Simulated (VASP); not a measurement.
Level of theory: HSE06 screened hybrid, VASP's PBE PAW potentials (set 64) (plane waves; VASP 6.6.1).

Input for VASP

KPOINTS:
```
Automatic
0
gamma
1 1 1
```

### INCAR
```
# general
SYSTEM   = BiSi63
PREC     = Normal
ENCUT    = 400
LREAL    = Auto
LASPH    = .True.
ISYM     = 0
NELECT   = 259.0

# electronic loop
EDIFF    = 1E-5
NELM     = 50
NELMIN   = 4
ALGO     = Normal
LMAXMIX  = 4

# smearing
ISMEAR   = 0
SIGMA    = 0.05

# functional
GGA      = PE
LHFCALC  = .True.
AEXX     = 0.25
HFSCREEN = 0.2
PRECFOCK = Fast

# spin
ISPIN    = 2
MAGMOM   = 64*0.0156
NUPDOWN  = 1

# ions
ISIF     = 0

# output
LWAVE    = .False.
LCHARG   = .False.
LORBIT   = 10
```

POSCAR:
```
BiSi63
1
   10.9370747000     0.0000000000     0.0000000000
    0.0000000000    10.9370747000     0.0000000000
    0.0000000000     0.0000000000    10.9370747000
Si Bi
63 1
Direct
  0.4999172409   0.9999332981   0.0003974033
  0.6255257829   0.1244333345   0.1246978011
  0.7499994006   0.2502072392   0.0009112776
  0.8755877977   0.3744680884   0.1245832454
  0.7500251893   0.0002720655   0.2500063017
  0.8756878348   0.1244591928   0.3744207845
  0.9999738930   0.9996784634   0.0001781583
  0.1258642370   0.1258376175   0.1258171936
  0.2502116898   0.2504033968   0.9997367045
  0.3744088193   0.3743348348   0.1255492493
  0.4999022489   0.4996595162   0.0002825247
  0.6257106437   0.6257201804   0.1251882663
  0.7499938549   0.7502383160   0.9995783390
  0.8742315624   0.8742062475   0.1258140601
  0.2501593995   0.9995050338   0.2500233418
  0.3744890065   0.1256295516   0.3744589851
  0.4997607497   0.2471254579   0.2467382652
  0.6423377070   0.3586220338   0.3582193119
  0.7536727841   0.5006277601   0.2463868922
  0.8748199294   0.6258233201   0.3744761512
  0.4999123453   0.9997766653   0.5002171607
  0.6256775804   0.1253375204   0.6256306078
  0.7536144616   0.2468220260   0.5007788512
  0.8748779106   0.3742641789   0.6257706075
  0.7499130316   0.9992781412   0.7497604416
  0.8741952643   0.1258214248   0.8741638383
  0.9998984703   0.4997357395   0.0004515935
  0.1244033626   0.6255777679   0.1245717762
  0.2499795171   0.7503594679   0.0009491089
  0.3743789114   0.8758225946   0.1245712633
  0.9995842044   0.2503781427   0.2499670492
  0.1254549257   0.3744329886   0.3743474265
  0.2467279323   0.4993770809   0.2465377817
  0.3582976435   0.6423144223   0.3580755186
  0.5007457965   0.7539344116   0.2463087664
  0.6257649439   0.8747469009   0.3745053697
  0.9998079535   0.9997175810   0.5001879550
  0.1243678803   0.1242912987   0.6254995058
  0.2464971330   0.2468211334   0.4997757397
  0.3565217989   0.3572719690   0.6437820081
  0.6420838827   0.6419853871   0.6425764290
  0.7533260464   0.7535059099   0.4998464317
  0.8754168121   0.8755820470   0.6255491554
  0.2501375363   0.0003231632   0.7498035869
  0.3744894780   0.1243956008   0.8757312026
  0.5006380478   0.2466797292   0.7536042604
  0.6257472957   0.3742283614   0.8750192652
  0.7537260498   0.4989490955   0.7536661177
  0.8757483678   0.6255670125   0.8757198016
  0.0005924780   0.7503340743   0.2499515542
  0.1244238312   0.8758576831   0.3743927658
  0.9999979472   0.4996454287   0.5001610377
  0.1251504256   0.6258454262   0.6256070368
  0.2465143099   0.7539025240   0.5007273355
  0.3743492542   0.8747672310   0.6257504154
  0.0006580167   0.2503178348   0.7498155033
  0.1242795737   0.3745403870   0.8759543256
  0.2460237981   0.5008679772   0.7539500267
  0.3743311784   0.6258935758   0.8750502265
  0.4993941001   0.7539113189   0.7536042803
  0.6255741389   0.8758353910   0.8757703609
  0.9993664461   0.7503007318   0.7497516296
  0.1258148544   0.8741976625   0.8741935243
  0.4991552925   0.4993640431   0.5011931005
```

POTCAR, in this order: Si Bi (PBE.64 set). Program: vasp_gam. Read from the step before: WAVECAR.

Output

File OSZICAR:
```
       N       E                     dE             d eps       ncg     rms          rms(c)
DAV:   1    -0.380780671937E+03   -0.38078E+03   -0.12748E+01   648   0.806E+00    0.196E+01
DAV:   2    -0.380906120490E+03   -0.12545E+00   -0.35596E-01   756   0.123E+00    0.127E+01
DAV:   3    -0.380898935856E+03    0.71846E-02   -0.23020E-02   756   0.266E-01    0.750E+00
DAV:   4    -0.380892311579E+03    0.66243E-02   -0.49978E-03   738   0.126E-01    0.431E+00
DAV:   5    -0.380890033270E+03    0.22783E-02   -0.15142E-03   765   0.667E-02    0.246E+00
DAV:   6    -0.380889285618E+03    0.74765E-03   -0.57455E-04   774   0.369E-02    0.140E+00
DAV:   7    -0.380889060702E+03    0.22492E-03   -0.28708E-04   765   0.227E-02    0.799E-01
DAV:   8    -0.380889008763E+03    0.51939E-04   -0.16923E-04   756   0.147E-02    0.455E-01
DAV:   9    -0.380889008393E+03    0.36994E-06   -0.11082E-04   522   0.102E-02    0.262E-01
DAV:  10    -0.380889020029E+03   -0.11636E-04   -0.83850E-05   459   0.848E-03    0.150E-01
DAV:  11    -0.380889032869E+03   -0.12841E-04   -0.64402E-05   432   0.681E-03    0.836E-02
DAV:  12    -0.380889043771E+03   -0.10902E-04   -0.49307E-05   387   0.543E-03    0.468E-02
DAV:  13    -0.380889052349E+03   -0.85777E-05   -0.38857E-05   396   0.459E-03
   1 F= -.38088905E+03 E0= -.38088903E+03  d E =-.466523E-04  mag=     1.0000
```

### OUTCAR
```
------------------------ aborting loop because EDIFF is reached ----------------------------------------
  volume of cell :     1308.29
      direct lattice vectors                 reciprocal lattice vectors
    10.937074700  0.000000000  0.000000000     0.091432127  0.000000000  0.000000000
     0.000000000 10.937074700  0.000000000     0.000000000  0.091432127  0.000000000
     0.000000000  0.000000000 10.937074700     0.000000000  0.000000000  0.091432127
 POSITION                                       TOTAL-FORCE (eV/Angst)
 -----------------------------------------------------------------------------------
      5.46763     10.93635      0.00435         0.083766     -0.058372      0.045645
      6.84142      1.36094      1.36383        -0.002912     -0.007131     -0.018724
      8.20280      2.73654      0.00997        -0.088656      0.078702      0.046487
      9.57637      4.09559      1.36258         0.016212      0.011709     -0.014205
      8.20308      0.00298      2.73434        -0.088874     -0.088506     -0.052355
      9.57746      1.36122      4.09507         0.006418      0.005064      0.023668
     10.93679     10.93356      0.00195         0.086204     -0.069907      0.056202
      1.37659      1.37630      1.37607        -0.029524     -0.030440     -0.029624
      2.73658      2.73868     10.93420        -0.080910      0.076498      0.073395
      4.09494      4.09413      1.37314         0.009063      0.009703      0.001138
      5.46747      5.46481      0.00309         0.087464     -0.069091      0.046111
      6.84344      6.84355      1.36919        -0.008907     -0.011740      0.005539
      8.20274      8.20541     10.93246        -0.089107      0.069832      0.075514
      9.56154      9.56126      1.37604         0.034229      0.022112     -0.024852
      2.73601     10.93166      2.73452        -0.089005     -0.064352     -0.062388
      4.09581      1.37402      4.09549         0.000194      0.005095      0.003756
      5.46592      2.70283      2.69859         0.109300      0.062355     -0.035241
      7.02530      3.92228      3.91787        -0.095299      0.062696      0.038792
      8.24298      5.47540      2.69475        -0.082163     -0.097499     -0.033300
      9.56797      6.84468      4.09567        -0.006252     -0.006327     -0.001727
      5.46758     10.93463      5.47091         0.087662     -0.051519      0.060247
      6.84308      1.37083      6.84257        -0.006953     -0.009481     -0.001609
      8.24234      2.69951      5.47706        -0.074222      0.061368      0.035456
      9.56861      4.09336      6.84410         0.008740      0.007114     -0.004749
      8.20185     10.92918      8.20019        -0.086203     -0.058525     -0.054780
      9.56114      1.37612      9.56080         0.023375     -0.015454      0.023663
     10.93596      5.46565      0.00494         0.065544     -0.067471      0.045040
      1.36061      6.84199      1.36245        -0.014880     -0.002424     -0.009686
      2.73404      8.20674      0.01038        -0.082112      0.081495      0.051781
      4.09461      9.57894      1.36245        -0.001240     -0.000162     -0.004978
     10.93253      2.73840      2.73391         0.103505      0.080771     -0.050635
      1.37211      4.09520      4.09427        -0.003033      0.007152      0.012209
      2.69848      5.46172      2.69640        -0.081236     -0.059697     -0.059173
      3.91873      7.02504      3.91630         0.059375     -0.078586      0.077282
      5.47669      8.24584      2.69390         0.070072      0.060841     -0.045812
      6.84404      9.56717      4.09599        -0.009560     -0.005448      0.009659
     10.93497     10.93399      5.47059         0.068004     -0.053287      0.061055
      1.36022      1.35938      6.84113        -0.021017     -0.004255     -0.008872
      2.69596      2.69950      5.46608        -0.062191      0.056233      0.087915
      3.89931      3.90751      7.04109         0.050500      0.086939     -0.108715
      7.02252      7.02144      7.02791        -0.084503     -0.027822     -0.090200
      8.23918      8.24115      5.46686        -0.075405      0.054595      0.079448
      9.57450      9.57631      6.84168         0.019741      0.014614     -0.004418
      2.73577      0.00353      8.20066        -0.081596     -0.086935     -0.058634
      4.09582      1.36052      9.57794         0.017520      0.003140      0.004201
      5.47552      2.69795      8.24223         0.069058      0.058242     -0.049051
      6.84384      4.09296      9.57015        -0.003953      0.008984      0.008595
      8.24356      5.45704      8.24290        -0.074520     -0.052288     -0.050848
      9.57813      6.84187      9.57781         0.005870     -0.023687      0.003266
      0.00648      8.20646      2.73374         0.073764      0.075580     -0.056294
      1.36083      9.57932      4.09476        -0.010772      0.001072      0.005245
     10.93705      5.46466      5.47030         0.070062     -0.069033      0.062154
      1.36878      6.84492      6.84231         0.006220     -0.015583     -0.007298
      2.69615      8.24549      5.47649        -0.072317      0.066606      0.043471
      4.09429      9.56739      6.84388         0.010290     -0.010368     -0.007866
      0.00720      2.73774      8.20079         0.073064      0.078087     -0.055593
      1.35925      4.09638      9.58038        -0.023395      0.011541      0.011228
      2.69078      5.47803      8.24601        -0.051385     -0.107736     -0.056218
      4.09409      6.84544      9.57049        -0.001554     -0.004210     -0.012838
      5.46191      8.24558      8.24223         0.114489      0.040313     -0.059595
      6.84195      9.57908      9.57837        -0.008693      0.015775      0.017658
     10.93015      8.20610      8.20009         0.107087      0.063652     -0.061409
      1.37605      9.56117      9.56112        -0.025571      0.025312      0.035584
      5.45930      5.46158      5.48159         0.081128     -0.055854      0.040286
 -----------------------------------------------------------------------------------
    total drift:                               -0.032379     -0.073186      0.052249
  FREE ENERGIE OF THE ION-ELECTRON SYSTEM (eV)
  ---------------------------------------------------
  free  energy   TOTEN  =      -380.8890523492 eV

  energy  without entropy=     -380.8890056969  energy(sigma->0) =     -380.88902902

  exchange ACFDT corr.  =         0.00000000  see jH, gK, PRB 81, 115126

 total charge

# of ion       s       p       d       tot
------------------------------------------
    1        0.768   0.970   0.000   1.738
    2        0.749   0.973   0.000   1.723
    3        0.749   0.967   0.000   1.716
    4        0.748   0.976   0.000   1.723
    5        0.749   0.967   0.000   1.717
    6        0.756   0.972   0.000   1.728
    7        0.752   0.957   0.000   1.709
    8        0.750   0.963   0.000   1.713
    9        0.750   0.967   0.000   1.716
   10        0.748   0.968   0.000   1.715
   11        0.755   0.960   0.000   1.715
   12        0.750   0.965   0.000   1.715
   13        0.749   0.967   0.000   1.717
   14        0.748   0.966   0.000   1.714
   15        0.749   0.967   0.000   1.717
   16        0.758   0.963   0.000   1.721
   17        0.749   0.977   0.000   1.726
   18        0.759   0.962   0.000   1.721
   19        0.748   0.978   0.000   1.727
   20        0.758   0.963   0.000   1.721
   21        0.755   0.960   0.000   1.715
   22        0.750   0.965   0.000   1.714
   23        0.749   0.978   0.000   1.726
   24        0.747   0.968   0.000   1.715
...
```
(Selected blocks of OUTCAR.)

The cell is charged, with a uniform compensating background. The supercell is sampled at Γ alone, which is coarse: total energies, pressure and levels can be off, energies of defects by several tenths of an eV.

The cell is a supercell with a defect, built from Si (diamond): Bi_Si, charge -2. Bi is a shallow donor in Si, so the surplus electrons fill conduction-band states spread over the cell, not a localised level of the defect: this is no stable charge state of an isolated Bi_Si. The cell's shape comes from a PBE relaxation.
